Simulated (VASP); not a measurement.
**Vacuum and the quasiparticle gap of a sheet of ZrSe2**

Wanted: the quasiparticle gap of a sheet of ZrSe2, and how far the repeats disturb it.

Program: VASP 6.6.1. Level of theory: PBE; plane waves and PAW (Zr_sv, Se), in the first sound run; inputs show where later runs differ. Results are calculated unless marked as measured.

**1. The starting structure**

The cell holds 3 atoms: 1 Zr and 2 Se. Its edges and angles: a = 4.315 Å, b = 4.315 Å, c = 12.000 Å, α = 90.0°, β = 90.0°, γ = 120.0°. Vacuum lies along c.

**2. Relaxation**

The atoms are relaxed first inside the given cell, which is kept (ISIF = 2), since band edges depend on the positions.

Contents of INCAR:

```
SYSTEM = ZrSe2
PREC = Accurate
ENCUT = 400
EDIFF = 1E-06
NELM = 100
ISMEAR = 0
SIGMA = 0.05
LREAL = .FALSE.
ALGO = Normal
GGA = PE
NBANDS = 18
LASPH = .TRUE.
LWAVE = .FALSE.
LCHARG = .FALSE.
KPAR = 4
IBRION = 2
NSW = 60
ISIF = 2
EDIFFG = -0.01
```

Contents of POSCAR:

```
ZrSe2
1.0
    4.3153998800      0.0000000000      0.0000000000
   -2.1576999400      3.7372459236      0.0000000000
    0.0000000000      0.0000000000     12.0000000000
Zr Se
1 2
Direct
    0.0000000000      0.0000000000      0.5000000000
    0.3333333333      0.6666666667      0.6461259232
    0.6666666667      0.3333333333      0.3538740768
```

Contents of KPOINTS:

```
Automatic mesh
0
Gamma
6 6 1
0 0 0
```

The projector-augmented-wave data sets are Zr_sv and Se (PBE family, release 64).

Command:

```
mpirun -np 8 vasp_std
```

Log:

```text
[banner, memory and clock lines left out]
running    8 mpi-ranks, on    1 nodes
 distrk:  each k-point on    2 cores,    4 groups
 distr:  one band on    1 cores,    2 groups

 POSCAR found type information on POSCAR ZrSe
 POSCAR found :  2 types and       3 ions
|                                                                             |
|           W    W    AA    RRRRR   N    N  II  N    N   GGGG   !!!           |
|           W    W   A  A   R    R  NN   N  II  NN   N  G    G  !!!           |
|           W    W  A    A  R    R  N N  N  II  N N  N  G       !!!           |
|           W WW W  AAAAAA  RRRRR   N  N N  II  N  N N  G  GGG   !            |
|           WW  WW  A    A  R   R   N   NN  II  N   NN  G    G                |
|           W    W  A    A  R    R  N    N  II  N    N   GGGG   !!!           |
|                                                                             |
|     For optimal performance we recommend to set                             |
|       NCORE = 2 up to number-of-cores-per-socket                            |
|     NCORE specifies how many cores store one orbital (NPAR=cpu/NCORE).      |
|     This setting can greatly improve the performance of VASP for DFT.       |
|     The default, NCORE=1 might be grossly inefficient on modern             |
|     multi-core architectures or massively parallel machines. Do your        |
|     Unfortunately you need to use the default for GW and RPA                |
|     calculations (for HF NCORE is supported but not extensively tested      |
|     yet).                                                                   |
|                                                                             |

 LDA part: xc-table for (Slater+PW92), standard interpolation
 POSCAR, INCAR and KPOINTS ok, starting setup
 FFT: planning ... GRIDC
 FFT: planning ... GRID_SOFT
 FFT: planning ... GRID
 WAVECAR not read
 entering main loop
       N       E                     dE             d eps       ncg     rms          rms(c)
DAV:   1     0.128333581454E+03    0.12833E+03   -0.95841E+03   300   0.872E+02
DAV:   2    -0.714123670966E+01   -0.13547E+03   -0.13294E+03   324   0.212E+02
DAV:   3    -0.207960182112E+02   -0.13655E+02   -0.13605E+02   462   0.549E+01
DAV:   4    -0.210410615396E+02   -0.24504E+00   -0.24435E+00   352   0.808E+00
DAV:   5    -0.210558223388E+02   -0.14761E-01   -0.14735E-01   388   0.126E+00    0.811E+00
DAV:   6    -0.178237229744E+02    0.32321E+01   -0.12821E+01   326   0.150E+01    0.340E+00
DAV:   7    -0.177640627030E+02    0.59660E-01   -0.83917E-01   316   0.424E+00    0.194E+00
DAV:   8    -0.177588585739E+02    0.52041E-02   -0.33319E-01   306   0.300E+00    0.884E-01
DAV:   9    -0.177487348050E+02    0.10124E-01   -0.14285E-01   286   0.172E+00    0.375E-01
DAV:  10    -0.177497448138E+02   -0.10100E-02   -0.44143E-02   324   0.931E-01    0.275E-01
DAV:  11    -0.177472074080E+02    0.25374E-02   -0.10702E-02   334   0.451E-01    0.512E-02
DAV:  12    -0.177472366943E+02   -0.29286E-04   -0.26938E-04   342   0.985E-02    0.409E-02
DAV:  13    -0.177472533087E+02   -0.16614E-04   -0.12627E-04   294   0.610E-02    0.434E-02
DAV:  14    -0.177472046743E+02    0.48634E-04   -0.22924E-04   312   0.626E-02    0.143E-02
DAV:  15    -0.177472517957E+02   -0.47121E-04   -0.19036E-05   304   0.219E-02    0.909E-03
DAV:  16    -0.177472571123E+02   -0.53167E-05   -0.14482E-05   328   0.140E-02    0.393E-03
DAV:  17    -0.177472647921E+02   -0.76798E-05   -0.36382E-06   328   0.748E-03    0.140E-03
DAV:  18    -0.177472648706E+02   -0.78451E-07   -0.25554E-07   168   0.211E-03
   1 F= -.17747265E+02 E0= -.17747265E+02  d E =-.177473E+02
 curvature:   0.00 expect dE= 0.000E+00 dE for cont linesearch  0.000E+00
 trial: gam= 0.00000 g(F)=  0.477E+00 g(S)=  0.000E+00 ort = 0.000E+00 (trialstep = 0.100E+01)
 search vector abs. value=  0.477E+00
 bond charge predicted
       N       E                     dE             d eps       ncg     rms          rms(c)
DAV:   1    -0.180975162576E+02   -0.35025E+00   -0.19977E+01   252   0.185E+01    0.194E+00
DAV:   2    -0.181763078948E+02   -0.78792E-01   -0.94718E-01   282   0.399E+00    0.704E-01
DAV:   3    -0.181744898962E+02    0.18180E-02   -0.15413E-02   342   0.643E-01    0.499E-01
DAV:   4    -0.181734274508E+02    0.10624E-02   -0.39021E-03   310   0.281E-01    0.266E-01
DAV:   5    -0.181733828377E+02    0.44613E-04   -0.22234E-03   286   0.209E-01    0.442E-02
DAV:   6    -0.181733750565E+02    0.77811E-05   -0.35319E-04   278   0.922E-02    0.183E-02
DAV:   7    -0.181733799938E+02   -0.49373E-05   -0.40611E-05   274   0.344E-02    0.124E-02
DAV:   8    -0.181733843826E+02   -0.43888E-05   -0.37626E-06   296   0.115E-02    0.271E-03
DAV:   9    -0.181733866677E+02   -0.22851E-05   -0.10977E-06   216   0.490E-03    0.273E-03
DAV:  10    -0.181733877104E+02   -0.10427E-05   -0.23930E-07   176   0.250E-03    0.299E-04
DAV:  11    -0.181733888140E+02   -0.11036E-05   -0.24673E-07   208   0.181E-03    0.110E-03
DAV:  12    -0.181733889680E+02   -0.15401E-06   -0.32027E-08   168   0.783E-04
   2 F= -.18173389E+02 E0= -.18173389E+02  d E =-.426124E+00
[...]
3 F= -.18771177E+02 E0= -.18771177E+02  d E =-.102391E+01
 curvature:  -2.23 expect dE=-0.261E-02 dE for cont linesearch -0.261E-02
 ZBRENT: extrapolating
 opt :   4.1459  next Energy=   -18.773525 (dE=-0.103E+01)
 bond charge predicted
       N       E                     dE             d eps       ncg     rms          rms(c)
DAV:   1    -0.187707321188E+02    0.44495E-03   -0.82529E-01   252   0.379E+00    0.331E-01
DAV:   2    -0.187734683030E+02   -0.27362E-02   -0.33818E-02   282   0.787E-01    0.141E-01
DAV:   3    -0.187734155211E+02    0.52782E-04   -0.56659E-04   388   0.126E-01    0.994E-02
DAV:   4    -0.187733802909E+02    0.35230E-04   -0.46680E-04   340   0.102E-01    0.167E-02
DAV:   5    -0.187733760255E+02    0.42654E-05   -0.65272E-05   294   0.405E-02    0.791E-03
DAV:   6    -0.187733773287E+02   -0.13032E-05   -0.20091E-06   298   0.706E-03    0.433E-03
DAV:   7    -0.187733789568E+02   -0.16281E-05   -0.12300E-06   224   0.559E-03    0.747E-04
DAV:   8    -0.187733802331E+02   -0.12764E-05   -0.29140E-07   184   0.283E-03    0.122E-03
DAV:   9    -0.187733822404E+02   -0.20073E-05   -0.32265E-07   228   0.185E-03    0.808E-04
DAV:  10    -0.187733830648E+02   -0.82443E-06   -0.20060E-07   234   0.154E-03
   4 F= -.18773383E+02 E0= -.18773383E+02  d E =-.102612E+01
 curvature:  -2.01 expect dE=-0.106E-04 dE for cont linesearch -0.106E-04
 trial: gam= 0.00000 g(F)=  0.526E-05 g(S)=  0.000E+00 ort =-0.158E-02 (trialstep = 0.163E+01)
 search vector abs. value=  0.526E-05
 reached required accuracy - stopping structural energy minimisation
```

Run time: 13 s. Hardware: 8 MPI ranks of Intel Xeon 6975P-C (Granite Rapids), shared host; peak memory 1.5 GiB.

Lines that name or quote the potential files are left out of all logs, and their timing lines are given in words.

Parts of OUTCAR (step 2):

```text
ion  position               nearest neighbor table
   1  0.000  0.000  0.500-   2 3.05   3 3.05   3 3.05   2 3.05   3 3.05   2 3.05
   2  0.333  0.667  0.646-   1 3.05   1 3.05   1 3.05
   3  0.667  0.333  0.354-   1 3.05   1 3.05   1 3.05

  LATTYP: Found a hexagonal cell.
 ALAT       =     4.3153998800
 C/A-ratio  =     2.7807388269

 Subroutine GETGRP returns: Found 12 space group operations
 (whereof 12 operations were pure point group operations)

The static configuration has the point symmetry D_3d.

 Found      7 irreducible k-points:

   k-points           NKPTS =      7   k-points in BZ     NKDIM =      7   number of bands    NBANDS=     18

   dimension x,y,z NGX =    28 NGY =   28 NGZ =   80
   dimension x,y,z NGXF=    56 NGYF=   56 NGZF=  160

   ENCUT  =  400.0 eV  29.40 Ry    5.42 a.u.   7.04  7.04 19.57*2*pi/ulx,y,z

   NELECT =      24.0000    total number of electrons

 k-points in reciprocal lattice and weights: Automatic mesh
   0.00000000  0.00000000  0.00000000       0.028
   0.16666667 -0.00000000  0.00000000       0.167
   0.33333333  0.00000000  0.00000000       0.167
   0.50000000 -0.00000000  0.00000000       0.083
   0.16666667  0.16666667  0.00000000       0.167
   0.33333333  0.16666667  0.00000000       0.333
   0.33333333  0.33333333  0.00000000       0.056

 average (electrostatic) potential at core
       1 -86.9042       2 -59.0690       3 -59.0690

 E-fermi :  -1.6621

 k-point     1 :       0.0000    0.0000    0.0000
  band No.  band energies     occupation
    ...
      8      -4.7342      2.00000
      9      -4.7233      2.00000
     10      -2.2137      2.00000
     11      -2.1999      2.00000
     12      -2.1999      2.00000
     13      -0.9103      0.00000
     14      -0.9103      0.00000
     15      -0.0034      0.00000
     16       2.4940      0.00000
     17       2.6353      0.00000
    ...

 k-point     2 :       0.1667   -0.0000    0.0000
  band No.  band energies     occupation
    ...
      8      -4.6106      2.00000
      9      -4.5868      2.00000
     10      -3.1680      2.00000
     11      -2.6689      2.00000
     12      -1.9749      2.00000
     13      -0.6760      0.00000
     14      -0.4270      0.00000
     15       0.2741      0.00000
     16       1.5816      0.00000
     17       2.3305      0.00000
    ...

 k-point     3 :       0.3333    0.0000    0.0000
  band No.  band energies     occupation
    ...
      8      -4.5269      2.00000
      9      -4.2550      2.00000
     10      -3.5167      2.00000
     11      -3.2129      2.00000
     12      -2.1571      2.00000
     13      -0.6175      0.00000
     14      -0.1246      0.00000
     15       0.0456      0.00000
     16       1.5067      0.00000
     17       2.2394      0.00000
    ...

  Total       -5.8129834     -5.8129834     -0.0198336     -0.0000000     -0.0000000      0.0000000
  in kB      -48.1233324    -48.1233324     -0.1641944     -0.0000000     -0.0000000      0.0000000
  external PRESSURE =     -32.1369531 kB  Pullay stress =       0.0000000 kB

  energy-cutoff  :      400.00
  volume of cell :      193.53
      direct lattice vectors                 reciprocal lattice vectors
     4.315399880  0.000000000  0.000000000     0.231728236  0.133788359  0.000000000
    -2.157699940  3.737245924  0.000000000     0.000000000  0.267576718  0.000000000
     0.000000000  0.000000000 12.000000000     0.000000000  0.000000000  0.083333333

 POSITION                                       TOTAL-FORCE (eV/Angst)
 -----------------------------------------------------------------------------------
      4.31540      0.00000      6.00000         0.000000      0.000000      0.000000
     -0.00000      2.49150      7.30894        -0.000000      0.000000      0.007384
      2.15770      1.24575      4.69106         0.000000     -0.000000     -0.007384
 -----------------------------------------------------------------------------------
    total drift:                                0.000000     -0.000000      0.000000

  FREE ENERGIE OF THE ION-ELECTRON SYSTEM (eV)
  ---------------------------------------------------
  free  energy   TOTEN  =       -18.7733830648 eV

  energy  without entropy=      -18.7733830648  energy(sigma->0) =      -18.77338306

 reached required accuracy - stopping structural energy minimisation

[... 3 further parts left out ...]
```

The run keeps the 12 symmetry operations of its start, so it cannot find a distortion of lower symmetry.

The steps of the relaxation:

| step | energy less that of the first step (eV) | largest force (eV/Å) |
| --- | --- | --- |
| 1 | 0.0000 | 2.2227 |
| 2 | -0.4261 | 1.7419 |
| 3 | -1.0239 | 0.1101 |
| 4 | -1.0261 | 0.0074 |

The atoms that moved most (Å):

| atom | dx | dy | dz | length |
| --- | --- | --- | --- | --- |
| Se2 | 0.000 | 0.000 | -0.445 | 0.445 |
| Se3 | 0.000 | 0.000 | 0.445 | 0.445 |

The relaxed structure:

```xyz
3
Lattice="4.3154 0.0000 0.0000 -2.1577 3.7372 0.0000 0.0000 0.0000 12.0000" Properties=species:S:1:pos:R:3
Zr    0.0000    0.0000    6.0000
Se    0.0000    2.4915    7.3089
Se    2.1577    1.2457    4.6911
```

This step gave:

- free energy (TOTEN): -18.77 eV
- Fermi energy: -1.662 eV

At PBE, with these data sets, the largest force is down to 0.0074 eV/Å. The lattice constant was typed and isn't relaxed: the sheet is stretched, by 5.8 N/m.

(Part 1 of 5 ends here.)

[Lines on the potential files, build, host, timing and source positions are cut from VASP's logs without a mark.]

[Logs are printed without paths, hosts, clocks, repeated set-up lines and the standing remarks that a program may print on its own settings, such as how far it seeks lower states.]

[Hosts, paths, dates, database ids (printed as entryN), source tags and the programs' standing remarks are cut or masked in the printed files.]

[Pressures printed for these runs are not shown converged in the cutoff: they can be off by several GPa and have the wrong sign.]

[In band tables of VASP the shares of atoms and orbitals are scaled to a sum of 1 inside the atoms' spheres.]
